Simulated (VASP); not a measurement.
TiTe$_{2}$ (space group P-3m1): the formation energy from VASP (plane waves, PAW) at several levels of theory. The references are the elements' solids at the same level; no temperature or zero-point terms are added. Spin-orbit coupling is left out.

```csv
level,formation energy (eV/atom)
LDA,-0.732
r2SCAN,-0.838
```

The cell of the LDA run:

```cif
data_Te2Ti
_chemical_formula_sum 'Ti1 Te2'
_space_group_name_H-M_alt 'P 1'
_space_group_IT_number 1
_cell_length_a 3.66595
_cell_length_b 3.66595
_cell_length_c 6.31135
_cell_angle_alpha 90.000
_cell_angle_beta 90.000
_cell_angle_gamma 120.000
loop_
_space_group_symop_operation_xyz
  'x, y, z'
loop_
_atom_site_label
_atom_site_type_symbol
_atom_site_fract_x
_atom_site_fract_y
_atom_site_fract_z
_atom_site_occupancy
Ti1 Ti 0.00000 0.00000 0.00000 1
Te1 Te 0.66667 0.33333 0.72924 1
Te2 Te 0.33333 0.66667 0.27076 1
```

Only levels that ran to the end are used. Left out are those held back, those with too coarse a band path, GW runs whose mesh misses a band edge, hybrids' fits of cells that aren't cubic and levels without matching references; a question may draw on a part of the rest.
